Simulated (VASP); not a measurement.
# Energy of a grain boundary: S11(113) boundary in fcc Ir, shift (0.5, 0.5)

Aim: the energy of the boundary, from a bicrystal slab, a single-crystal slab with the same faces and the bulk.

Main program and level: VASP 6.6.1; PBE; plane waves and PAW (Ir).

This is a report of a sequence of runs, with most program output left out.

## (1) The starting structure

The cell holds 16 atoms: 16 Ir. Its edges and angles: a = 2.715 Å, b = 4.702 Å, c = 29.522 Å, α = 90.0°, β = 90.0°, γ = 73.2°. It derives from Ir. Vacuum lies along c.

Coordinates:

```xyz
16
Lattice="2.7149 0.0000 0.0000 1.3574 4.5021 0.0000 0.0000 0.0000 29.5220" Properties=species:S:1:pos:R:3
Ir    2.7149    0.8186    5.0000
Ir    2.7149    3.2743    6.1576
Ir    1.3574    1.2278    7.3152
Ir    1.3574    3.6835    8.4729
Ir    2.7149    1.6371    9.6305
Ir    2.7149    4.0928   10.7881
Ir    1.3574    2.0464   11.9457
Ir    0.0000    0.0000   13.1034
Ir    0.6787    1.8418   15.4186
Ir    2.0361    3.8882   16.5762
Ir    2.0361    1.4325   17.7338
Ir    3.3936    3.4789   18.8915
Ir    0.6787    1.0232   20.0491
Ir    2.0361    3.0696   21.2067
Ir    2.0361    0.6139   22.3643
Ir    3.3936    2.6603   23.5220
```

## (2) Relax the bicrystal

The two grains relax at the boundary, while the held atoms fix the lattice far from it.

INCAR reads:

```
SYSTEM = Ir
PREC = Normal
ENCUT = 300
EDIFF = 1E-05
NELM = 120
ISMEAR = -1
SIGMA = 0.1
LREAL = Auto
ALGO = Fast
GGA = PE
NBANDS = 89
LASPH = .TRUE.
LORBIT = 11
LWAVE = .FALSE.
LCHARG = .FALSE.
KPAR = 4
IBRION = 2
NSW = 60
ISIF = 2
EDIFFG = -0.03
POTIM = 0.4
MAXMIX = 40
```

POSCAR reads:

```
Ir
1.0
    2.7148657757      0.0000000000      0.0000000000
    1.3574328878      4.5020955671      0.0000000000
    0.0000000000      0.0000000000     29.5219625024
Ir
16
Selective dynamics
Direct
    0.9090909090      0.1818181819      0.1693654343  F F F
    0.6363636363      0.7272727273      0.2085776871  F F F
    0.3636363636      0.2727272728      0.2477899399  F F F
    0.0909090908      0.8181818182      0.2870021926  T T T
    0.8181818181      0.3636363637      0.3262144454  T T T
    0.5454545454      0.9090909091      0.3654266982  T T T
    0.2727272727      0.4545454546      0.4046389510  T T T
    0.0000000000      0.0000000000      0.4438512038  T T T
    0.0454545454      0.4090909091      0.5222757094  T T T
    0.3181818181      0.8636363637      0.5614879621  T T T
    0.5909090908      0.3181818182      0.6007002149  T T T
    0.8636363636      0.7727272728      0.6399124677  T T T
    0.1363636363      0.2272727273      0.6791247205  T T T
    0.4090909090      0.6818181819      0.7183369733  T T T
    0.6818181817      0.1363636364      0.7575492261  T T T
    0.9545454544      0.5909090910      0.7967614789  T T T
```

KPOINTS reads:

```
Automatic mesh
0
Gamma
9 9 1
0 0 0
```

The projector-augmented-wave data sets are Ir (PBE family, release 64).

Started as:

```
> mpirun -np 4 vasp_std
```

The job ended after 27 min (4 MPI ranks of Intel Xeon 6975P-C (Granite Rapids), shared host; peak memory 1.8 GiB).

The steps of the relaxation (22 of 43):

```
step  energy less that of the first step (eV)  largest force (eV/Å)
   1                                   0.0000                1.0846
   3                                  -0.4137                1.3905
   5                                  -0.6755                0.9920
   7                                  -0.8883                0.7811
   9                                  -1.0316                0.8678
  11                                  -1.2075                0.8708
  13                                  -1.3851                0.9002
  15                                  -1.5511                0.9179
  17                                  -1.7160                0.6724
  19                                  -1.8685                0.6752
  21                                  -1.9749                0.4939
  23                                  -2.0269                0.3260
  25                                  -2.0511                0.3169
  27                                  -2.0756                0.2585
  29                                  -2.0974                0.2489
  31                                  -2.1169                0.2799
  33                                  -2.1267                0.1440
  35                                  -2.1372                0.1485
  37                                  -2.1488                0.1156
  39                                  -2.1602                0.1422
  41                                  -2.1658                0.3211
  43                                  -2.1749                0.1427
```

The atoms that moved most (Å):

```
atom     dx     dy      dz  length
Ir10  0.444  0.122  -0.977   1.080
Ir16  0.350  0.088  -1.006   1.069
Ir14  0.375  0.169  -0.916   1.004
Ir11  0.420  0.131  -0.902   1.003
 Ir9  0.450  0.126  -0.881   0.998
Ir12  0.403  0.140  -0.896   0.993
Ir13  0.385  0.139  -0.873   0.964
Ir15  0.347  0.099  -0.750   0.833
```

The relaxed structure:

```xyz
16
Lattice="2.7149 0.0000 0.0000 1.3574 4.5021 0.0000 0.0000 0.0000 29.5220" Properties=species:S:1:pos:R:3
Ir    2.7149    0.8186    5.0000
Ir    2.7149    3.2743    6.1576
Ir    1.3574    1.2278    7.3152
Ir    1.3149    3.6768    8.4898
Ir    2.6699    1.6148    9.6309
Ir    2.6194    4.0520   10.8411
Ir    1.2659    2.0080   11.9355
Ir   -0.1477   -0.0385   13.2125
Ir    1.1290    1.9679   14.5371
Ir    2.4798    4.0099   15.5989
Ir    2.4558    1.5634   16.8319
Ir    3.7969    3.6191   17.9955
Ir    1.0632    1.1618   19.1758
Ir    2.4113    3.2385   20.2905
Ir    2.3829    0.7126   21.6139
Ir    3.7437    2.7485   22.5160
```

The stop cut the electronic loop of the last step short, so that step is set aside; the step before it may be unsound too where the loop had begun to diverge.

The run met its time limit with a largest force of 0.14 eV/Å at its last finished step, so it is continued.

## (3) Going on with the relaxation

The relaxation goes on from its last finished geometry.

Edit INCAR of step 2 so:

```diff
@@ -20,3 +20,3 @@
 EDIFFG = -0.03
-POTIM = 0.4
+POTIM = 0.25
 MAXMIX = 40
```

POSCAR reads:

```
Ir
1.0
    2.7148657757      0.0000000000      0.0000000000
    1.3574328878      4.5020955671      0.0000000000
    0.0000000000      0.0000000000     29.5219625024
Ir
16
Selective dynamics
Direct
    0.9090909090      0.1818181819      0.1693654343  F F F
    0.6363636363      0.7272727273      0.2085776871  F F F
    0.3636363636      0.2727272728      0.2477899399  F F F
    0.0759989333      0.8166818506      0.2875768849  T T T
    0.8040865584      0.3586689223      0.3262292125  T T T
    0.5148173676      0.9000213504      0.3672212164  T T T
    0.2432834473      0.4460035703      0.4042927930  T T T
    0.9498575250      0.9914591580      0.4475488452  T T T
    0.1973038636      0.4371028733      0.4924181882  T T T
    0.4680706229      0.8906772057      0.5283842753  T T T
    0.7309662446      0.3472533337      0.5701497898  T T T
    0.9966349780      0.8038641934      0.6095619004  T T T
    0.2625972703      0.2580648749      0.6495435430  T T T
    0.5285230953      0.7193268855      0.6873020573  T T T
    0.7985684171      0.1582868431      0.7321300582  T T T
    0.0737150120      0.6104950511      0.7626882713  T T T
```

KPOINTS is that of step 2.

Started as:

```
> mpirun -np 4 vasp_std
```

The job ended after 16 min (4 MPI ranks; peak memory 1.8 GiB).

Relaxation path (22 of 34):

```csv
step,energy less that of the first step (eV),largest force (eV/Å)
1,0.0000,0.1388
3,-0.0052,0.1039
4,-0.0070,0.0861
6,-0.0104,0.0724
7,-0.0125,0.0917
9,-0.0174,0.1253
10,-0.0191,0.1090
12,-0.0203,0.2664
14,-0.0251,0.1369
15,-0.0298,0.1317
17,-0.0348,0.1994
18,-0.0394,0.1496
20,-0.0399,0.1397
21,-0.0442,0.0949
23,-0.0465,0.0757
25,-0.0478,0.1126
26,-0.0495,0.0926
28,-0.0512,0.0795
29,-0.0525,0.0495
31,-0.0530,0.0706
32,-0.0538,0.0465
34,-0.0543,0.0219
```

The atoms that moved most (Å):

| atom | dx | dy | dz | length |
| --- | --- | --- | --- | --- |
| Ir15 | 0.308 | 0.070 | 0.026 | 0.317 |
| Ir16 | 0.306 | 0.067 | 0.045 | 0.316 |
| Ir14 | 0.285 | 0.051 | 0.049 | 0.293 |
| Ir13 | 0.277 | 0.057 | 0.034 | 0.285 |
| Ir12 | 0.260 | 0.054 | 0.037 | 0.268 |
| Ir11 | 0.245 | 0.052 | 0.044 | 0.254 |
| Ir10 | 0.222 | 0.053 | 0.038 | 0.232 |
| Ir9 | 0.216 | 0.050 | 0.038 | 0.225 |

The relaxed structure:

```cif
data_structure
_symmetry_space_group_name_H-M 'P 1'
_symmetry_Int_Tables_number 1
_cell_length_a 2.7149
_cell_length_b 4.7023
_cell_length_c 29.5220
_cell_angle_alpha 90.000
_cell_angle_beta 90.000
_cell_angle_gamma 73.221
_cell_volume 360.83
loop_
_atom_site_label
_atom_site_type_symbol
_atom_site_fract_x
_atom_site_fract_y
_atom_site_fract_z
_atom_site_occupancy
Ir1 Ir 0.90909 0.18182 0.16937 1
Ir2 Ir 0.63636 0.72727 0.20858 1
Ir3 Ir 0.36364 0.27273 0.24779 1
Ir4 Ir 0.08885 0.81740 0.28809 1
Ir5 Ir 0.81685 0.36030 0.32672 1
Ir6 Ir 0.54484 0.90277 0.36812 1
Ir7 Ir 0.27250 0.44859 0.40504 1
Ir8 Ir 0.99753 0.99771 0.44903 1
Ir9 Ir 0.27137 0.44827 0.49371 1
Ir10 Ir 0.54409 0.90251 0.52969 1
Ir11 Ir 0.81538 0.35884 0.57164 1
Ir12 Ir 0.08639 0.81577 0.61081 1
Ir13 Ir 0.35846 0.27077 0.65070 1
Ir14 Ir 0.62767 0.73068 0.68896 1
Ir15 Ir 0.90427 0.17384 0.73300 1
Ir16 Ir 0.17884 0.62547 0.76420 1
```

This step gave:

```
electronic cycles       : 311
electrons               : 144
free energy (TOTEN)     : -136.9392 eV
energy at zero smearing : -136.6357 eV
Fermi energy            : 4.490 eV
metallic                : yes
```

The run ended after 34 ionic steps, 0.054 eV below its first step, once the forces on the free atoms met EDIFFG = -0.03.

## (4) Relax the single crystal slab

System of this step: Ir slab, plane (1, 1, 3). The cell holds 17 atoms: 17 Ir. Cell: a = 2.715 Å, b = 4.702 Å, c = 29.522 Å, α = 90.0°, β = 90.0°, γ = 73.2°. Vacuum lies along c.

A slab without the boundary but with the same free faces lets the surface energies cancel.

Edit INCAR of step 3 so:

```diff
@@ -10,3 +10,3 @@
 GGA = PE
-NBANDS = 89
+NBANDS = 94
 LASPH = .TRUE.
@@ -20,3 +20,3 @@
 EDIFFG = -0.03
-POTIM = 0.25
+POTIM = 0.4
 MAXMIX = 40
```

POSCAR reads:

```
Ir
1.0
    2.7148657757      0.0000000000      0.0000000000
    1.3574328878      4.5020955671      0.0000000000
    0.0000000000      0.0000000000     29.5219625024
Ir
17
Selective dynamics
Direct
    0.3636363634      0.2727272729      0.1693654343  F F F
    0.0909090907      0.8181818183      0.2085776871  F F F
    0.8181818180      0.3636363638      0.2477899399  F F F
    0.5454545453      0.9090909092      0.2870021926  T T T
    0.2727272725      0.4545454547      0.3262144454  T T T
    0.9999999998      0.0000000001      0.3654266982  T T T
    0.7272727271      0.5454545456      0.4046389510  T T T
    0.4545454544      0.0909090910      0.4438512038  T T T
    0.1818181817      0.6363636364      0.4830634566  T T T
    0.9090909090      0.1818181819      0.5222757094  T T T
    0.6363636363      0.7272727273      0.5614879621  T T T
    0.3636363636      0.2727272728      0.6007002149  T T T
    0.0909090908      0.8181818182      0.6399124677  T T T
    0.8181818181      0.3636363637      0.6791247205  T T T
    0.5454545454      0.9090909091      0.7183369733  T T T
    0.2727272727      0.4545454546      0.7575492261  T T T
    0.0000000000      0.0000000000      0.7967614789  T T T
```

KPOINTS is that of step 3.

Started as:

```
> mpirun -np 4 vasp_std
```

The job ended after 7.6 min (4 MPI ranks; peak memory 1.4 GiB).

This run has no spin polarisation. Its electron count is odd, so without a moment it is a metal by construction. The run keeps the 2 symmetry operations of its start, so it cannot find a distortion of lower symmetry.

Step by step:

```
step  energy less that of the first step (eV)  largest force (eV/Å)
   1                                   0.0000                1.0959
   2                                  -0.0724                0.5525
   3                                  -0.0909                0.4939
   4                                  -0.1108                0.2884
   5                                  -0.1199                0.2458
   6                                  -0.1273                0.1383
   7                                  -0.1295                0.1453
   8                                  -0.1338                0.1103
   9                                  -0.1358                0.2246
  10                                  -0.1394                0.1778
  11                                  -0.1452                0.1593
  12                                  -0.1502                0.1328
  13                                  -0.1541                0.1317
  14                                  -0.1517                0.3340
  15                                  -0.1549                0.1758
  16                                  -0.1582                0.1417
  17                                  -0.1615                0.0851
  18                                  -0.1632                0.0561
  19                                  -0.1638                0.0490
  20                                  -0.1643                0.0342
  21                                  -0.1645                0.0519
  22                                  -0.1647                0.0211
```

The atoms that moved most (Å):

```
atom     dx      dy     dz  length
Ir16  0.000   0.015  0.278   0.279
Ir14  0.000  -0.016  0.167   0.168
Ir13  0.000  -0.016  0.154   0.155
Ir15  0.000  -0.037  0.144   0.148
Ir12  0.000  -0.014  0.145   0.146
Ir11  0.000  -0.015  0.110   0.111
Ir10  0.000  -0.014  0.110   0.111
 Ir9  0.000  -0.015  0.083   0.085
```

The relaxed structure:

```xyz
17
Lattice="2.7149 0.0000 0.0000 1.3574 4.5021 0.0000 0.0000 0.0000 29.5220" Properties=species:S:1:pos:R:3
Ir    1.3574    1.2278    5.0000
Ir    1.3574    3.6835    6.1576
Ir    2.7149    1.6371    7.3152
Ir    2.7149    4.0905    8.4933
Ir    1.3574    2.0372    9.6453
Ir    2.7149   -0.0149   10.8205
Ir    2.7149    2.4393   12.0032
Ir    1.3574    0.3948   13.1716
Ir    1.3574    2.8497   14.3444
Ir    2.7149    0.8049   15.5289
Ir    2.7149    3.2592   16.6864
Ir    1.3574    1.2135   17.8790
Ir    1.3574    3.6674   19.0451
Ir    2.7149    1.6208   20.2161
Ir    2.7149    4.0554   21.3504
Ir    1.3574    2.0613   22.6426
Ir    0.0000    0.0294   23.5703
```

Numbers from this step:

| Item | Value |
| --- | --- |
| electronic cycles | 184 |
| electrons | 153 |
| free energy (TOTEN) | -146.2484 eV |
| energy at zero smearing | -145.9448 eV |
| Fermi energy | 5.111 eV |

The run ended after 22 ionic steps, 0.165 eV below its first step, once the forces on the free atoms met EDIFFG = -0.03.

## (5) The bulk reference

System of this step: Ir. The structure is cubic, space group Fm-3m (No. 225). Conventional cell: a = 3.839 Å, b = 3.839 Å, c = 3.839 Å, α = 90.00°, β = 90.00°, γ = 90.00°. Ir has 12 Ir at 2.71 Å nearest.

The surface energy counts from the bulk crystal, run with the slab's cutoff and functional on a dense mesh.

INCAR reads:

```
SYSTEM = Ir
PREC = Normal
ENCUT = 300
EDIFF = 1E-05
NELM = 120
ISMEAR = -1
SIGMA = 0.1
LREAL = Auto
ALGO = Fast
GGA = PE
NBANDS = 10
LASPH = .TRUE.
LORBIT = 11
LWAVE = .FALSE.
LCHARG = .FALSE.
KPAR = 4
```

POSCAR reads:

```
Ir
1.0
    0.0000000000      1.9197000000      1.9197000000
    1.9197000000      0.0000000000      1.9197000000
    1.9197000000      1.9197000000      0.0000000000
Ir
1
Direct
    0.0000000000      0.0000000000      0.0000000000
```

KPOINTS reads:

```
Automatic mesh
0
Gamma
18 18 18
0 0 0
```

Started as:

```
> mpirun -np 4 vasp_std
```

Elapsed: 2.2 s, on 4 MPI ranks; peak memory 0.4 GiB.

Numbers from this step:

* electronic cycles: 12
* electrons: 9
* free energy (TOTEN): -8.857 eV
* energy at zero smearing: -8.842 eV
* Fermi energy: 10.41 eV

Energy at zero smearing: -8.84214 eV.

The run ends at a pressure of 9.37 GPa.

## (6) Derived quantities

This step: grain boundary, PBE; plane waves and PAW (VASP 6.6.1).

Derived from the runs above.

This step gave:

- boundary energy: 0.6121 J/m²

The boundary energy weighs the bicrystal, the single-crystal slab and the bulk energy an atom by 1, -1 and 1 (the last makes up the difference in atoms) and divides by the area of 12.22 Å².

[end of part 1 of 2]

[Lines on the potential files, build, host, timing and source positions are cut from VASP's logs without a mark.]

[Logs are printed without paths, hosts, clocks, repeated set-up lines and the standing remarks that a program may print on its own settings, such as how far it seeks lower states.]

[Hosts, paths, dates, database ids (printed as entryN), source tags and the programs' standing remarks are cut or masked in the printed files.]

[Runs that stopped without an error message from VASP are left out.]

[In band tables of VASP the shares of atoms and orbitals are scaled to a sum of 1 inside the atoms' spheres.]
